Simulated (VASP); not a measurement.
# LaS (Pm-3m) in VASP: further runs, part 2 of 2

VASP 6.6.1.

**4. Single point, r2SCAN (19.31 Å³/atom)**

This run uses another cell than the first one, of 19.31 Å³/atom.

POSCAR reads:

```
LaS
1.0
    3.3801289213      0.0000000000      0.0000000000
    0.0000000000      3.3801289213      0.0000000000
    0.0000000000      0.0000000000      3.3801289213
La S
1 1
Direct
    0.0000000000      0.0000000000      0.0000000000
    0.5000000000      0.5000000000      0.5000000000
```

INCAR.step1 reads:

```
SYSTEM = LaS
PREC     = Accurate       ! precision mode
ENCUT    = 520            ! plane-wave cutoff, eV
ISMEAR   = 0              ! smearing method
SIGMA    = 0.05           ! smearing width, eV
LREAL    = .FALSE.        ! projectors in reciprocal space
LASPH    = .TRUE.         ! aspherical terms in the spheres
NELM     = 60             ! most SCF steps
NBANDS   = 16             ! bands
GGA      = PE             ! functional
ALGO     = Normal         ! electronic algorithm
EDIFF    = 1E-4           ! SCF threshold, eV
LWAVE    = .TRUE.         ! write WAVECAR
LCHARG   = .FALSE.        ! write CHGCAR
```

INCAR.step2 reads:

```
SYSTEM = LaS
PREC     = Accurate       ! precision mode
ENCUT    = 520            ! plane-wave cutoff, eV
EDIFF    = 1E-7           ! SCF threshold, eV
ISMEAR   = 0              ! smearing method
SIGMA    = 0.05           ! smearing width, eV
LREAL    = .FALSE.        ! projectors in reciprocal space
LASPH    = .TRUE.         ! aspherical terms in the spheres
NELM     = 60             ! most SCF steps
ALGO     = Normal         ! electronic algorithm
ISIF     = 2              ! what is computed and relaxed
LWAVE    = .FALSE.        ! write WAVECAR
LCHARG   = .FALSE.        ! write CHGCAR
METAGGA  = R2SCAN         ! meta-GGA
LMIXTAU  = .TRUE.       
NBANDS   = 16             ! bands
ISTART   = 1
```

KPOINTS reads:

```
Automatic mesh
0
G
  14 14 14
  0 0 0
```

Potentials or basis: VASP PAW PBE potentials, release 64 (La, S).

On the command line:

```
$ cat potpaw_PBE.64/La/POTCAR potpaw_PBE.64/S/POTCAR > POTCAR
$ cp INCAR.step1 INCAR
$ mpirun -np 1 vasp_std > vasp.out
$ cp INCAR.step2 INCAR
$ mpirun -np 1 vasp_std > vasp.out
```

OUTCAR:

```text
SYSTEM = LaS
   PREC = Accurate
   ENCUT = 520
   EDIFF = 1E-7
   ISMEAR = 0
   LREAL = .FALSE.
   LASPH = .TRUE.
   NELM = 60
   ISIF = 2
   METAGGA = R2SCAN
   ISTART = 1

 ion  position               nearest neighbor table
   1  0.000  0.000  0.000-   2 2.93   2 2.93   2 2.93   2 2.93   2 2.93   2 2.93   2 2.93   2 2.93

   2  0.500  0.500  0.500-   1 2.93   1 2.93   1 2.93   1 2.93   1 2.93   1 2.93   1 2.93   1 2.93

  LATTYP: Found a simple cubic cell.
 ALAT       =     3.3801289213

  Lattice vectors:

 A1 = (   3.3801289213,   0.0000000000,   0.0000000000)
 A2 = (   0.0000000000,   3.3801289213,   0.0000000000)
 A3 = (   0.0000000000,   0.0000000000,   3.3801289213)

Analysis of symmetry for initial positions (statically):
=====================================================================
 Subroutine PRICEL returns:
 Original cell was already a primitive cell.

 Routine SETGRP: Setting up the symmetry group for a
 simple cubic supercell.

 Subroutine GETGRP returns: Found 48 space group operations
 (whereof 48 operations were pure point group operations)
 out of a pool of 48 trial point group operations.

The static configuration has the point symmetry O_h .

Analysis of symmetry for dynamics (positions and initial velocities):
=====================================================================
 Subroutine PRICEL returns:
 Original cell was already a primitive cell.

 Routine SETGRP: Setting up the symmetry group for a
 simple cubic supercell.

 Subroutine GETGRP returns: Found 48 space group operations
 (whereof 48 operations were pure point group operations)
 out of a pool of 48 trial point group operations.

The dynamic configuration has the point symmetry O_h .

 Subroutine INISYM returns: Found 48 space group operations
 (whereof 48 operations are pure point group operations),
 and found     1 'primitive' translations

[... 114 lines left out ...]
     AMIX_MAG =   1.60;   BMIX_MAG =  1.00
  volume/ion in A,a.u.               =      19.31       130.31
  Fermi-wavevector in a.u.,A,eV,Ry     =   1.245349  2.353369 21.101208  1.550895
  Thomas-Fermi vector in A             =   2.379576
   LORBIT       =      0    0 simple, 1 ext, 2 COOP (PROOUT), +10 PAW based schemes
   METAGGA = R2SCAN    functional components
   LHFCALC =     F    Hartree Fock is set to
   AEXX    =    0.0000 exact exchange contribution
   IVDW    =     0    specifies the selected vdW correction
   LEPSILON=     F    determine dielectric tensor
   LRPA    =     F    only Hartree local field effects (RPA)
 non-spin polarized calculation
 Gauss-broadening in eV      SIGMA  =   0.05
  energy-cutoff  :      520.00
  volume of cell :       38.62
 maximum number of plane-waves:      1064
 NGX is ok and might be reduce to    28
   NGX = 13   NGY = 13   NGZ = 13

 number of electron      17.0000000 magnetization

 Free energy of the ion-electron system (eV)
  ---------------------------------------------------
  ext. energy  EPLUGINS =         0.00000000
  ---------------------------------------------------
  free energy    TOTEN  =       -41.58425338 eV

  energy without entropy =      -41.58238867  energy(sigma->0) =      -41.58332102

 E-fermi :  12.2968     XC(G=0): -12.0436

 val. band max:       12.2902316580   @ k =   0.2857   0.2857   0.0000
 cond. band min:      12.3163642602   @ k =   0.4286   0.1429   0.1429
 fundamental gap:      0.0261326022
 Fermi energy:        12.2967861670

 k-point     1 :       0.0000    0.0000    0.0000
  band No.  band energies     occupation
      1     -22.0711      2.00000
      2      -4.6562      2.00000
      3      -4.6562      2.00000
      4      -4.6562      2.00000
      5      -3.1088      2.00000
      6       9.4874      2.00000
[... 433 lines left out ...]
      3      -5.3350      2.00000
      4      -4.3412      2.00000
      5      -1.3342      2.00000
      6       6.4522      2.00000
[... 8 lines left out ...]
     15      14.9980      0.00000
     16      15.2848      0.00000

 [... further k-points ...]

------------------------ aborting loop because EDIFF is reached ----------------------------------------

  FORCE on cell =-STRESS in cart. coord.  units (eV):
  Direction    XX          YY          ZZ          XY          YZ          ZX
  --------------------------------------------------------------------------------------
  -------------------------------------------------------------------------------------
  Total        4.9096532      4.9096532      4.9096532      0.0000000      0.0000000      0.0000000
  in kB      203.6862000    203.6862000    203.6862000      0.0000000      0.0000000      0.0000000
  external PRESSURE =     203.6862000 kB  Pullay stress =       0.0000000 kB

 VOLUME and BASIS-vectors are now :
 -----------------------------------------------------------------------------
  energy-cutoff  :      520.00
  volume of cell :       38.62
      direct lattice vectors                 reciprocal lattice vectors
     3.380128921  0.000000000  0.000000000     0.295846704  0.000000000  0.000000000
     0.000000000  3.380128921  0.000000000     0.000000000  0.295846704  0.000000000
     0.000000000  0.000000000  3.380128921     0.000000000  0.000000000  0.295846704

 POSITION                                       TOTAL-FORCE (eV/Angst)
 -----------------------------------------------------------------------------------
      0.00000      0.00000      0.00000         0.000000      0.000000      0.000000
      1.69006      1.69006      1.69006         0.000000      0.000000      0.000000
 -----------------------------------------------------------------------------------
    total drift:                               -0.000000     -0.000000      0.000000

  FREE ENERGIE OF THE ION-ELECTRON SYSTEM (eV)
  ---------------------------------------------------
  free  energy   TOTEN  =       -41.5842533781 eV

  energy  without entropy=      -41.5823886703  energy(sigma->0) =      -41.58332102
```

OSZICAR.step1:

```text
N       E                     dE             d eps       ncg     rms          rms(c)
DAV:   1     0.122890783942E+03    0.12289E+03   -0.62316E+03  4152   0.150E+03
DAV:   2     0.162684413786E+01   -0.12126E+03   -0.10465E+03  4416   0.219E+02
DAV:   3    -0.116826085886E+02   -0.13309E+02   -0.12852E+02  5352   0.929E+01
DAV:   4    -0.123678508356E+02   -0.68524E+00   -0.65625E+00  6448   0.173E+01
DAV:   5    -0.123953126962E+02   -0.27462E-01   -0.27431E-01  5256   0.300E+00    0.670E+00
DAV:   6    -0.123446556801E+02    0.50657E-01   -0.13891E-01  6392   0.233E+00    0.428E+00
DAV:   7    -0.123446118289E+02    0.43851E-04   -0.75931E-02  4976   0.204E+00    0.797E-01
DAV:   8    -0.123470769700E+02   -0.24651E-02   -0.79864E-03  6936   0.732E-01    0.190E-01
DAV:   9    -0.123469446561E+02    0.13231E-03   -0.16738E-03  5792   0.275E-01    0.117E-01
DAV:  10    -0.123469226074E+02    0.22049E-04   -0.15550E-04  3088   0.109E-01
   1 F= -.12346923E+02 E0= -.12346098E+02  d E =-.164841E-02
```

It took 5.9 min on 1 thread of Intel Xeon 6975P-C (Granite Rapids), shared host; peak memory 0.26 GiB.

Results:

```
Free energy            : -41.5843 eV
Pressure               : 20.4 GPa
Band gap on the k mesh : zero (an odd number of electrons rules out a gap without spin polarisation)
```

Caveat: the cell stands under pressure; the PAW data sets were made with another functional, which shifts forces and pressure a little; spin-orbit coupling is left out, which moves the levels of the heavy elements.

**5. Single point, r2SCAN (20.23 Å³/atom)**

This run uses another cell than the first one, of 20.23 Å³/atom.

POSCAR reads:

```
LaS
1.0
    3.4329519678      0.0000000000      0.0000000000
    0.0000000000      3.4329519678      0.0000000000
    0.0000000000      0.0000000000      3.4329519678
La S
1 1
Direct
    0.0000000000      0.0000000000      0.0000000000
    0.5000000000      0.5000000000      0.5000000000
```

INCAR.step1 reads:

```
ALGO = Normal
EDIFF = 1E-4
ENCUT = 520
GGA = PE
ISMEAR = 0
LASPH = True
LCHARG = False
LREAL = False
LWAVE = True
NBANDS = 16
NELM = 100
PREC = Accurate
SIGMA = 0.05
```

INCAR.step2 reads:

```
ALGO = Normal
EDIFF = 1E-6
ENCUT = 520
ISIF = 2
ISMEAR = 0
ISTART = 1
LASPH = True
LCHARG = False
LMIXTAU = True
LREAL = False
LWAVE = False
METAGGA = R2SCAN
NBANDS = 16
NELM = 100
PREC = Accurate
SIGMA = 0.05
```

KPOINTS reads:

```
k-points
0
Gamma
  14 14 14
```

Potentials or basis: VASP PAW PBE potentials, release 64 (La, S).

On the command line:

```
$ cat potpaw_PBE.64/La/POTCAR potpaw_PBE.64/S/POTCAR > POTCAR
$ cp INCAR.step1 INCAR
$ mpirun -np 1 vasp_std > vasp.out
$ cp INCAR.step2 INCAR
$ mpirun -np 1 vasp_std > vasp.out
```

OUTCAR:

```text
EDIFF = 1E-6
   ENCUT = 520
   ISIF = 2
   ISMEAR = 0
   ISTART = 1
   LASPH = True
   LREAL = False
   METAGGA = R2SCAN
   NELM = 100
   PREC = Accurate

 ion  position               nearest neighbor table
   1  0.000  0.000  0.000-   2 2.97   2 2.97   2 2.97   2 2.97   2 2.97   2 2.97   2 2.97   2 2.97

   2  0.500  0.500  0.500-   1 2.97   1 2.97   1 2.97   1 2.97   1 2.97   1 2.97   1 2.97   1 2.97

  LATTYP: Found a simple cubic cell.
 ALAT       =     3.4329519678

  Lattice vectors:

 A1 = (   3.4329519678,   0.0000000000,   0.0000000000)
 A2 = (   0.0000000000,   3.4329519678,   0.0000000000)
 A3 = (   0.0000000000,   0.0000000000,   3.4329519678)

Analysis of symmetry for initial positions (statically):
=====================================================================
 Subroutine PRICEL returns:
 Original cell was already a primitive cell.

 Routine SETGRP: Setting up the symmetry group for a
 simple cubic supercell.

 Subroutine GETGRP returns: Found 48 space group operations
 (whereof 48 operations were pure point group operations)
 out of a pool of 48 trial point group operations.

The static configuration has the point symmetry O_h .
[... 161 lines left out ...]

 E-fermi :  11.6697     XC(G=0): -11.7895

 val. band max:       11.6609655399   @ k =   0.2857   0.2857   0.0000
 cond. band min:      11.6709724981   @ k =   0.2143   0.2143   0.1429
 fundamental gap:      0.0100069582
 Fermi energy:        11.6696724132

 k-point     1 :       0.0000    0.0000    0.0000
  band No.  band energies     occupation
      1     -22.7388      2.00000
      2      -5.3979      2.00000
      3      -5.3979      2.00000
      4      -5.3979      2.00000
      5      -3.5730      2.00000
      6       8.8359      2.00000
[... 433 lines left out ...]
      3      -5.9888      2.00000
      4      -5.1306      2.00000
      5      -1.9987      2.00000
      6       5.9511      2.00000
[... 8 lines left out ...]
     15      14.2026      0.00000
     16      14.4648      0.00000

 [... further k-points ...]

------------------------ aborting loop because EDIFF is reached ----------------------------------------

  FORCE on cell =-STRESS in cart. coord.  units (eV):
  Direction    XX          YY          ZZ          XY          YZ          ZX
  --------------------------------------------------------------------------------------
  -------------------------------------------------------------------------------------
  Total        3.4140631      3.4140631      3.4140631     -0.0000000      0.0000000     -0.0000000
  in kB      135.2007008    135.2007008    135.2007008     -0.0000000      0.0000000     -0.0000000
  external PRESSURE =     135.2007008 kB  Pullay stress =       0.0000000 kB

 VOLUME and BASIS-vectors are now :
 -----------------------------------------------------------------------------
  energy-cutoff  :      520.00
  volume of cell :       40.46
      direct lattice vectors                 reciprocal lattice vectors
     3.432951968  0.000000000  0.000000000     0.291294492  0.000000000  0.000000000
     0.000000000  3.432951968  0.000000000     0.000000000  0.291294492  0.000000000
     0.000000000  0.000000000  3.432951968     0.000000000  0.000000000  0.291294492

 POSITION                                       TOTAL-FORCE (eV/Angst)
 -----------------------------------------------------------------------------------
      0.00000      0.00000      0.00000         0.000000      0.000000      0.000000
      1.71648      1.71648      1.71648         0.000000      0.000000      0.000000
 -----------------------------------------------------------------------------------
    total drift:                               -0.000000     -0.000000     -0.000000

  FREE ENERGIE OF THE ION-ELECTRON SYSTEM (eV)
  ---------------------------------------------------
  free  energy   TOTEN  =       -41.7778946559 eV

  energy  without entropy=      -41.7757061002  energy(sigma->0) =      -41.77680038
```

OSZICAR.step1:

```text
N       E                     dE             d eps       ncg     rms          rms(c)
DAV:   1     0.125853479523E+03    0.12585E+03   -0.61798E+03  4096   0.149E+03
DAV:   2     0.126403665081E+01   -0.12459E+03   -0.10872E+03  4480   0.217E+02
DAV:   3    -0.118384664444E+02   -0.13103E+02   -0.12673E+02  5392   0.936E+01
DAV:   4    -0.125484222423E+02   -0.70996E+00   -0.69407E+00  6592   0.177E+01
DAV:   5    -0.125711000385E+02   -0.22678E-01   -0.22637E-01  5288   0.279E+00    0.613E+00
DAV:   6    -0.125207347648E+02    0.50365E-01   -0.15832E-01  6520   0.243E+00    0.395E+00
DAV:   7    -0.125231202513E+02   -0.23855E-02   -0.73187E-02  5016   0.197E+00    0.891E-01
DAV:   8    -0.125257727106E+02   -0.26525E-02   -0.84604E-03  6712   0.768E-01    0.183E-01
DAV:   9    -0.125256113981E+02    0.16131E-03   -0.17941E-03  5496   0.269E-01    0.984E-02
DAV:  10    -0.125255881088E+02    0.23289E-04   -0.24190E-04  3960   0.138E-01
   1 F= -.12525588E+02 E0= -.12524607E+02  d E =-.196284E-02
```

Wall time 2.4 min (1 thread of Intel Xeon 6975P-C (Granite Rapids), shared host); peak memory 0.25 GiB.

Results:

| Item | Value |
| --- | --- |
| Free energy | -41.7779 eV |
| Pressure | 13.5 GPa |
| Band gap on the k mesh | zero (an odd number of electrons rules out a gap without spin polarisation) |

Caveat: the cell stands under pressure; the PAW data sets were made with another functional, which shifts forces and pressure a little; spin-orbit coupling is left out, which moves the levels of the heavy elements.

**6. Single point, r2SCAN (21.15 Å³/atom)**

This run uses another cell than the first one, of 21.15 Å³/atom.

POSCAR reads:

```
LaS
1.0
    3.4841976120      0.0000000000      0.0000000000
    0.0000000000      3.4841976120      0.0000000000
    0.0000000000      0.0000000000      3.4841976120
La S
1 1
Direct
    0.0000000000      0.0000000000      0.0000000000
    0.5000000000      0.5000000000      0.5000000000
```

INCAR.step1 reads:

```
SYSTEM = LaS
PREC = Accurate
ENCUT = 520
ISMEAR = 0
SIGMA = 0.05
LREAL = .FALSE.
LASPH = .TRUE.
NELM = 100
NBANDS = 16
GGA = PE
ALGO = Normal
EDIFF = 1E-4
LWAVE = .TRUE.
LCHARG = .FALSE.
```

INCAR.step2 reads:

```
SYSTEM = LaS
PREC = Accurate
ENCUT = 520
EDIFF = 1E-6
ISMEAR = 0
SIGMA = 0.05
LREAL = .FALSE.
LASPH = .TRUE.
NELM = 100
ALGO = Normal
ISIF = 2
LWAVE = .FALSE.
LCHARG = .FALSE.
METAGGA = R2SCAN
LMIXTAU = .TRUE.
NBANDS = 16
ISTART = 1
```

KPOINTS reads:

```
regular mesh
0
G
  14 14 14
  0 0 0
```

Potentials or basis: VASP PAW PBE potentials, release 64 (La, S).

On the command line:

```
$ cat potpaw_PBE.64/La/POTCAR potpaw_PBE.64/S/POTCAR > POTCAR
$ cp INCAR.step1 INCAR
$ mpirun -np 1 vasp_std > vasp.out
$ cp INCAR.step2 INCAR
$ mpirun -np 1 vasp_std > vasp.out
```

Run time: 2.7 min. Hardware: 1 thread of Intel Xeon 6975P-C (Granite Rapids), shared host; peak memory 0.25 GiB.

The run converged. Its results:

* Free energy: -41.9007 eV
* Pressure: 8.0 GPa
* Band gap on the k mesh: zero (an odd number of electrons rules out a gap without spin polarisation)

Levels at points of the mesh, in eV from the Fermi level:
| k point | band 5 | band 6 | band 7 | band 8 | band 9 | band 10 | band 11 | band 12 |
| --- | --- | --- | --- | --- | --- | --- | --- | --- |
| (0.00, 0.00, 0.00) | -15.08 | -2.85 | -2.85 | -2.85 | -2.00 | -2.00 | 2.03 | 2.03 |
| (0.50, 0.00, 0.00) | -13.20 | -6.59 | -3.85 | -3.85 | -0.69 | 1.03 | 1.83 | 2.01 |
| (0.50, 0.50, 0.00) | -14.48 | -4.50 | -4.50 | -2.91 | -0.64 | 1.47 | 1.69 | 1.69 |
| (0.50, 0.50, 0.50) | -13.70 | -6.78 | -6.78 | -6.78 | 2.08 | 2.08 | 2.08 | 2.46 |

Caveat: the cell stands under pressure; the PAW data sets were made with another functional, which shifts forces and pressure a little; spin-orbit coupling is left out, which moves the levels of the heavy elements.

**7. Overview**

```csv
cell,gap on the mesh (eV),pressure (GPa)
"a = 3.269 Å, 2 atoms",none,39.4
"a = 3.326 Å, 2 atoms",none,28.9
"a = 3.380 Å, 2 atoms",none,20.4
"a = 3.433 Å, 2 atoms",none,13.5
"a = 3.484 Å, 2 atoms",none,8.0
```

Alike in all rows: task single point; level r2SCAN; potentials or basis VASP PAW PBE potentials, release 64 (La, S); no spin polarisation; k mesh 14 × 14 × 14; cutoff (eV) 520; smearing gaussian 0.05 eV.

Caveats: the cell stands under pressure; the PAW data sets were made with another functional, which shifts forces and pressure a little; spin-orbit coupling is left out, which moves the levels of the heavy elements.

Total energies depend on the potentials used, so only differences within one code and one set of settings carry meaning.
